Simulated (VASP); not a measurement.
# MoSeS (n.A) in VASP: single point with PBEsol

Aim: the single point of MoSeS (n.A) with PBEsol.

All numbers are computed with VASP 6.6.1; they aren't measurements. Logs are shortened: lines on timing, memory, paths and dates and some standing lists are left out, and cuts for length are marked.

### Step 1. The cell of the first run

The cell holds a sheet with vacuum, 3 atoms: a = 3.203 Å, b = 3.203 Å, c = 30.200 Å, α = 90.00°, β = 90.00°, γ = 120.00°.

### Step 2. Single point, PBEsol

INCAR

```
SYSTEM = MoSeS
  PREC = Accurate
  ENCUT = 400
  EDIFF = 1E-6
  ISMEAR = 0
  SIGMA = 0.03
  LREAL = .False.
  LASPH = .True.
  NELM = 120
  ALGO = Normal
  ISIF = 2
  LWAVE = .False.
  LCHARG = .False.
  LDIPOL = .True.
  IDIPOL = 3
  DIPOL = 0.5 0.5 0.284
  GGA = PS
  NBANDS = 20
  GGA_COMPAT = .False.
  NELMDL = -8
```

KPOINTS

```
Automatic mesh
0
Gamma
  12 12 1
  0 0 0
```

POSCAR

```
MoSeS
1.0
    3.2029174093      0.0000000000      0.0000000000
   -1.6014587046      2.7738078427      0.0000000000
    0.0000000000      0.0000000000     30.1999999990
S Mo Se
1 1 1
Direct
    0.6666666667      0.3333333333      0.2316096793
    0.3333333333      0.6666666667      0.2820905215
    0.6666666667      0.3333333333      0.3382865542
```

Potentials or basis: VASP PAW PBE potentials, release 64 (S, Mo_sv, Se).

Command:

```console
cat potpaw_PBE.64/S/POTCAR potpaw_PBE.64/Mo_sv/POTCAR potpaw_PBE.64/Se/POTCAR > POTCAR
mpirun -np 1 vasp_std > vasp.out
```

OUTCAR:

```text
SYSTEM = MoSeS
   PREC = Accurate
   ENCUT = 400
   EDIFF = 1E-6
   ISMEAR = 0
   LREAL = .False.
   LASPH = .True.
   NELM = 120
   ISIF = 2
   GGA = PS
   NELMDL = -8

 ion  position               nearest neighbor table
   1  0.667  0.333  0.232-   2 2.40   2 2.40   2 2.40
   2  0.333  0.667  0.282-   1 2.40   1 2.40   1 2.40   3 2.51   3 2.51   3 2.51
   3  0.667  0.333  0.338-   2 2.51   2 2.51   2 2.51

  LATTYP: Found a hexagonal cell.
 ALAT       =     3.2029174093
 C/A-ratio  =     9.4289037586

  Lattice vectors:

 A1 = (   3.2029174093,   0.0000000000,   0.0000000000)
 A2 = (  -1.6014587046,   2.7738078427,   0.0000000000)
 A3 = (   0.0000000000,   0.0000000000,  30.1999999990)

Analysis of symmetry for initial positions (statically):
=====================================================================
 Subroutine PRICEL returns:
 Original cell was already a primitive cell.

 Routine SETGRP: Setting up the symmetry group for a
 hexagonal supercell.

 Subroutine GETGRP returns: Found  6 space group operations
 (whereof  6 operations were pure point group operations)
 out of a pool of 24 trial point group operations.

The static configuration has the point symmetry C_3v.

Analysis of symmetry for dynamics (positions and initial velocities):
=====================================================================
 Subroutine PRICEL returns:
 Original cell was already a primitive cell.

 Routine SETGRP: Setting up the symmetry group for a
 hexagonal supercell.

 Subroutine GETGRP returns: Found  6 space group operations
 (whereof  6 operations were pure point group operations)
 out of a pool of 24 trial point group operations.

The dynamic configuration has the point symmetry C_3v.

 Subroutine INISYM returns: Found  6 space group operations
 (whereof  6 operations are pure point group operations),
 and found     1 'primitive' translations

----------------------------------------------------------------------------------------

                                     Primitive cell

  volume of cell :     268.3052

  direct lattice vectors                    reciprocal lattice vectors
     3.202917409  0.000000000  0.000000000     0.312215356  0.180257620  0.000000000
    -1.601458705  2.773807843  0.000000000     0.000000000  0.360515240  0.000000000
     0.000000000  0.000000000 30.199999999     0.000000000  0.000000000  0.033112583

  length of vectors
     3.202917409  3.202917409 30.199999999     0.360515240  0.360515240  0.033112583

  position of ions in fractional coordinates (direct lattice)
     0.666666667  0.333333333  0.231609679
     0.333333333  0.666666667  0.282090522
     0.666666667  0.333333333  0.338286554

  ion indices of the primitive-cell ions
   primitive index   ion index
                 1           1
                 2           2
                 3           3

----------------------------------------------------------------------------------------

 KPOINTS: Automatic mesh

Automatic generation of k-mesh.
 Grid dimensions read from file:
 generate k-points for:   12   12    1

 Generating k-lattice:

  Cartesian coordinates                     Fractional coordinates (reciprocal lattice)
     0.026017946  0.015021468  0.000000000     0.083333333  0.000000000  0.000000000
     0.000000000  0.030042937  0.000000000     0.000000000  0.083333333  0.000000000
     0.000000000  0.000000000  0.033112583     0.000000000  0.000000000  1.000000000

  Length of vectors
     0.030042937  0.030042937  0.033112583

  Shift w.r.t. Gamma in fractional coordinates (k-lattice)
     0.000000000  0.000000000  0.000000000

 Subroutine IBZKPT returns following result:
 ===========================================

 Found     19 irreducible k-points:

 Following reciprocal coordinates:
            Coordinates               Weight
  0.000000  0.000000  0.000000      1.000000
  0.083333 -0.000000  0.000000      6.000000
  0.166667  0.000000  0.000000      6.000000
  0.250000 -0.000000  0.000000      6.000000
  0.333333 -0.000000  0.000000      6.000000
  0.416667  0.000000  0.000000      6.000000
[... 11 lines left out ...]
  0.333333  0.250000  0.000000     12.000000
  0.333333  0.333333  0.000000      2.000000
   k-points           NKPTS =     19   k-points in BZ     NKDIM =     19   number of bands    NBANDS=     20
   number of dos      NEDOS =    301   number of ions     NIONS =      3
   total plane-waves  NPLWV = 115200
   dimension x,y,z NGX =    24 NGY =   24 NGZ =  200
   dimension x,y,z NGXF=    48 NGYF=   48 NGZF=  400
   ions per type =               1   1   1
   NGX,Y,Z   is equivalent  to a cutoff of  12.46, 12.46, 11.01 a.u.
   NGXF,Y,Z  is equivalent  to a cutoff of  24.91, 24.91, 22.02 a.u.
 SYSTEM =  MoSeS
   PREC   = accura    normal or accurate (medium, high low for compatibility)
   ISTART =      0    job   : 0-new  1-cont  2-samecut
   ICHARG =      2    charge: 1-file 2-atom 10-const
   ISPIN  =      1    spin polarized calculation?
   LNONCOLLINEAR =      F non collinear calculations
   LSORBIT =      F    spin-orbit coupling
   LASPH  =      T    aspherical Exc in radial PAW
   ENCUT  =  400.0 eV  29.40 Ry    5.42 a.u.   5.22  5.22 49.25*2*pi/ulx,y,z
   NELM   =    120;   NELMIN=  2; NELMDL= -8     # of ELM steps
   EDIFF  = 0.1E-05   stopping-criterion for ELM
   LREAL  =      F    real-space projection
   EDIFFG = 0.1E-04   stopping-criterion for IOM
   NSW    =      0    number of steps for IOM
   IBRION =     -1    ionic relax: 0-MD 1-quasi-New 2-CG
   NFREE  =      0    steps in history (QN), initial steepest desc. (CG)
   ISIF   =      2    stress and relaxation
   ISYM   =      2    0-nonsym 1-usesym 2-fastsym
   POTIM  = 0.5000    time-step for ionic-motion
   TEBEG  =    0.0;   TEEND  =   0.0 temperature during run
   PSTRESS=    0.0 pullay stress
   NELECT =      26.0000    total number of electrons
   NUPDOWN=      -1.0000    fix difference up-down
   EMIN   =  10.00;   EMAX   =-10.00  energy-range for DOS
   EFERMI =   0.00;   METHOD = LEGACY
   ISMEAR =     0;   SIGMA  =   0.03  broadening in eV -4-tet -1-fermi 0-gaus
   EFERMI_NEDOS =   21; number of points for ismear=-14 and -15
   IALGO  =     38    algorithm
   IMIX   =      4    mixing-type and parameters
     AMIX     =   0.40;   BMIX     =  1.00
     AMIX_MAG =   1.60;   BMIX_MAG =  1.00
  volume/ion in A,a.u.               =      89.44       603.54
  Fermi-wavevector in a.u.,A,eV,Ry     =   0.751951  1.420982  7.693148  0.565430
  Thomas-Fermi vector in A             =   1.849050
   LORBIT       =      0    0 simple, 1 ext, 2 COOP (PROOUT), +10 PAW based schemes
   GGA     = PS    functional components
   LHFCALC =     F    Hartree Fock is set to
   AEXX    =    0.0000 exact exchange contribution
   IVDW    =     0    specifies the selected vdW correction
   LEPSILON=     F    determine dielectric tensor
   LRPA    =     F    only Hartree local field effects (RPA)
 non-spin polarized calculation
 Gauss-broadening in eV      SIGMA  =   0.03
  energy-cutoff  :      400.00
  volume of cell :      268.31
 maximum number of plane-waves:      4920
 NGX is ok and might be reduce to    24
   NGX = 11   NGY = 11   NGZ = 99

 number of electron      26.0000001 magnetization

 dipolmoment           0.000000      0.000000     -0.034561 electrons x Angstroem

 Free energy of the ion-electron system (eV)
  ---------------------------------------------------
  ext. energy  EPLUGINS =         0.00000000
  ---------------------------------------------------
  free energy    TOTEN  =       -22.48028995 eV

  energy without entropy =      -22.48028995  energy(sigma->0) =      -22.48028995

 E-fermi :  -2.9590     XC(G=0):  -2.6399

 val. band max:       -3.1294227665   @ k =   0.3333   0.3333   0.0000
 cond. band min:      -1.4254058253   @ k =   0.3333   0.3333   0.0000
 fundamental gap:      1.7040169411
 Fermi energy:        -2.9590017515

 k-point     1 :       0.0000    0.0000    0.0000
  band No.  band energies     occupation
      1     -63.7862      2.00000
      2     -38.0051      2.00000
      3     -37.7628      2.00000
      4     -37.7628      2.00000
      5     -17.4994      2.00000
      6     -16.1270      2.00000
[... 12 lines left out ...]
     19       2.3834      0.00000
     20       2.5360      0.00000

 k-point     2 :       0.0833   -0.0000    0.0000
  band No.  band energies     occupation
      1     -63.7839      2.00000
      2     -38.0002      2.00000
      3     -37.7873      2.00000
      4     -37.7684      2.00000
      5     -17.3950      2.00000
      6     -16.0756      2.00000
[... 12 lines left out ...]
     19       2.5348      0.00000
     20       2.6933      0.00000

 k-point     3 :       0.1667    0.0000    0.0000
  band No.  band energies     occupation
      1     -63.7774      2.00000
      2     -37.9867      2.00000
      3     -37.8537      2.00000
      4     -37.7836      2.00000
      5     -17.0962      2.00000
      6     -15.9294      2.00000
[... 12 lines left out ...]
     19       2.9458      0.00000
     20       3.0943      0.00000

 k-point     4 :       0.2500   -0.0000    0.0000
  band No.  band energies     occupation
      1     -63.7686      2.00000
      2     -37.9683      2.00000
      3     -37.9430      2.00000
      4     -37.8043      2.00000
      5     -16.6484      2.00000
      6     -15.7134      2.00000
[... 314 lines left out ...]
 k-point    18 :       0.3333    0.2500    0.0000
  band No.  band energies     occupation
      1     -63.7477      2.00000
      2     -38.0573      2.00000
      3     -37.9480      2.00000
      4     -37.9243      2.00000
      5     -15.3327      2.00000
      6     -15.0534      2.00000
[... 12 lines left out ...]
     19       4.8218      0.00000
     20       5.9463      0.00000

 k-point    19 :       0.3333    0.3333    0.0000
  band No.  band energies     occupation
      1     -63.7465      2.00000
      2     -38.0309      2.00000
      3     -37.9892      2.00000
      4     -37.9218      2.00000
      5     -15.2505      2.00000
      6     -15.0013      2.00000
[... 12 lines left out ...]
     19       4.0586      0.00000
     20       6.3249      0.00000

------------------------ aborting loop because EDIFF is reached ----------------------------------------

 vacuum level on the upper side and lower side of the slab       (xc-potential included)        -0.353         0.337

  FORCE on cell =-STRESS in cart. coord.  units (eV):
  Direction    XX          YY          ZZ          XY          YZ          ZX
  --------------------------------------------------------------------------------------
  -------------------------------------------------------------------------------------
  Total       -0.0273770     -0.0273770     -0.0098410     -0.0000000      0.0000000      0.0000000
  in kB       -0.1634807     -0.1634807     -0.0587652     -0.0000000      0.0000000      0.0000000
  external PRESSURE =      -0.1285756 kB  Pullay stress =       0.0000000 kB

 VOLUME and BASIS-vectors are now :
 -----------------------------------------------------------------------------
  energy-cutoff  :      400.00
  volume of cell :      268.31
      direct lattice vectors                 reciprocal lattice vectors
     3.202917409  0.000000000  0.000000000     0.312215356  0.180257620  0.000000000
    -1.601458705  2.773807843  0.000000000     0.000000000  0.360515240  0.000000000
     0.000000000  0.000000000 30.199999999     0.000000000  0.000000000  0.033112583

 POSITION                                       TOTAL-FORCE (eV/Angst)
 -----------------------------------------------------------------------------------
      1.60146      0.92460      6.99461         0.000000      0.000000     -0.008462
     -0.00000      1.84921      8.51913         0.000000     -0.000000     -0.045754
      1.60146      0.92460     10.21625        -0.000000      0.000000      0.054216
 -----------------------------------------------------------------------------------
    total drift:                                0.000000     -0.000000      0.000702

  FREE ENERGIE OF THE ION-ELECTRON SYSTEM (eV)
  ---------------------------------------------------
  free  energy   TOTEN  =       -22.4802899506 eV

  energy  without entropy=      -22.4802899506  energy(sigma->0) =      -22.48028995

 vacuum level on the upper side and lower side of the slab         2.180         2.884
```

Wall time 3 min (1 thread of Intel Xeon 6975P-C, shared host); peak memory 0.34 GiB.

What came out:

| Property | Result |
| --- | --- |
| Free energy | -22.4803 eV |
| Largest force | 0.054 eV/Å |
| Band gap on the k mesh | 1.70 eV, direct |

Forces in eV/Å, atoms in the order of the input:
```
S    0.000  0.000 -0.008
Mo   0.000  0.000 -0.046
Se   0.000  0.000  0.054
```

Caveat: the PAW data sets were made with another functional, which shifts forces and pressure a little.
